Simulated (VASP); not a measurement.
A cell of Au (fcc) near equilibrium:

```
Au
1.0
    0.00000     2.07727     2.07727
    2.07727     0.00000     2.07727
    2.07727     2.07727     0.00000
Au
1
Direct
  0.00000   0.00000   0.00000
```

These are PBE GGA, VASP's PBE PAW potentials (set 64) (plane waves; VASP) values and carry that method's errors.

```
run               ΔE (meV/atom)    σxx    σyy    σzz  largest shear component, with its sign (GPa)  largest force (eV/Å)
----------------  -------------  -----  -----  -----  --------------------------------------------  --------------------
as it is                    0.0   0.01   0.01   0.01                                          0.00                 0.000
after one change            0.7  -1.20  -1.40  -1.40                                          0.00                 0.000
```
Stress is in GPa, positive when the cell is compressed.

Which change was made?
(A) biaxial strain of -1.5 % in the xz plane
(B) isotropic strain of -0.5 %
(C) biaxial strain of +0.5 % in the yz plane
(D) uniaxial strain of +1.5 % along z

C, biaxial strain of +0.5 % in the yz plane

The compound is Au in the fcc structure.
